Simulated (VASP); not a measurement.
A convergence study with VASP on MgSe (rock salt): a few settings are varied, all else stays as given below, so the limit is that of these other settings. The cell's lengths are 1 % over those of the tabulated start and one atom is moved, so it is off equilibrium.

```
CELL_PARAMETERS angstrom
      0.00000     2.75730     2.75730
      2.75730     0.00000     2.75730
      2.75730     2.75730     0.00000
ATOMIC_POSITIONS crystal
  Mg 0.00000 0.00000 0.00000
  Se 0.48901 0.51099 0.51099
```

Method: PBE GGA, VASP's PBE PAW potentials (set 64) (plane waves; VASP). The last row used: ADDGRID = .TRUE., 500 eV cut-off, 9×9×9 Γ-centred mesh, Gaussian smearing of 0.050 eV, potentials Mg Se.

Gaps are read on the run's mesh, which can miss a band edge.

| setting | E (eV/atom) | pressure (GPa) | largest force (eV/Å) | gap on the mesh (eV) | plane waves |
|---|---|---|---|---|---|
| ADDGRID = unset, ENCUT = 200, PREC = Low | -3.7396 | -0.95 | 0.129 | 1.871 | 283 |
| ADDGRID = unset, ENCUT = 200, PREC = Normal | -3.7398 | -0.92 | 0.126 | 1.871 | 283 |
| ADDGRID = .TRUE., ENCUT = 200, PREC = Normal | -3.7398 | ___ | 0.127 | 1.871 | 283 |
| ADDGRID = .TRUE., ENCUT = 200, PREC = Accurate | -3.7394 | -0.95 | 0.127 | 1.872 | 283 |
| ADDGRID = unset, ENCUT = 300, PREC = Low | ___ | -0.27 | 0.126 | 1.871 | 531 |
| ADDGRID = unset, ENCUT = 300, PREC = Normal | -3.7431 | -0.25 | 0.123 | 1.872 | 531 |
| ADDGRID = .TRUE., ENCUT = 300, PREC = Normal | -3.7431 | -0.25 | 0.123 | 1.872 | 531 |
| ADDGRID = .TRUE., ENCUT = 300, PREC = Accurate | -3.7431 | -0.25 | 0.123 | 1.872 | 531 |
| ADDGRID = unset, ENCUT = 400, PREC = Low | -3.7431 | -0.29 | 0.126 | 1.871 | 775 |
| ADDGRID = unset, ENCUT = 400, PREC = Normal | -3.7433 | -0.26 | 0.124 | 1.872 | 775 |
| ADDGRID = .TRUE., ENCUT = 400, PREC = Normal | -3.7433 | -0.27 | 0.124 | 1.872 | 775 |
| ADDGRID = .TRUE., ENCUT = 400, PREC = Accurate | -3.7433 | -0.27 | 0.124 | 1.872 | 775 |
| ADDGRID = unset, ENCUT = 500, PREC = Low | -3.7432 | -0.25 | 0.122 | 1.871 | 1075 |
| ADDGRID = unset, ENCUT = 500, PREC = Normal | -3.7434 | -0.25 | 0.124 | 1.872 | 1075 |
| ADDGRID = .TRUE., ENCUT = 500, PREC = Normal | -3.7434 | -0.25 | 0.124 | 1.872 | 1075 |
| ADDGRID = .TRUE., ENCUT = 500, PREC = Accurate | -3.7434 | -0.25 | 0.124 | 1.872 | 1075 |

Q: What belongs in the gaps?

A: 
- ADDGRID = unset, ENCUT = 300, PREC = Low, E (eV/atom): -3.7428
- ADDGRID = .TRUE., ENCUT = 200, PREC = Normal, pressure (GPa): -0.93

Left out are rungs that failed or repeat a setting and relaxations that didn't move; long series are thinned to 24 rows.

The compound is MgSe in the rock salt structure. The cell was not relaxed at this level, it is distorted from the ideal structure.
